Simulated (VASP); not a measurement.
Input:

```
Sn
1.0
    0.00000     3.27065     3.27065
    3.27065     0.00000     3.27065
    3.27065     3.27065     0.00000
Sn
2
Direct
  0.00000   0.00000   0.00000
  0.25000   0.25000   0.25000
```

Calculation: revTPSS meta-GGA, VASP's PBE PAW potentials (set 64) (plane waves; VASP 6.6.1). Numerical set-up: 520 eV cut-off, 11×11×11 Γ-centred mesh, tetrahedra with Blöchl corrections, potentials Sn_d.

Question: Give the energies of bands 12 to 17 at the high-symmetry points, in eV from the Fermi level.

Answer: 
| band | Γ | X | U | L | W |
|---|---|---|---|---|---|
| 12 | -0.74 | -7.53 | -7.05 | -6.32 | -7.47 |
| 13 | 0.06 | -2.47 | -3.39 | -1.14 | -3.06 |
| 14 | 0.06 | -2.47 | -2.12 | -1.14 | -3.06 |
| 15 | 0.06 | 0.76 | 1.04 | -0.08 | 3.38 |
| 16 | 2.13 | 0.76 | 3.31 | 3.20 | 3.38 |
| 17 | 2.13 | 7.69 | 5.70 | 3.20 | 3.97 |

It has no gap at this level: it comes out as a metal or semimetal. Spin–orbit coupling was left out; it would split the threefold level at Γ (bands 13 to 15).

The compound is Sn in the diamond structure, grey tin, stable below 13 °C. It was relaxed first.
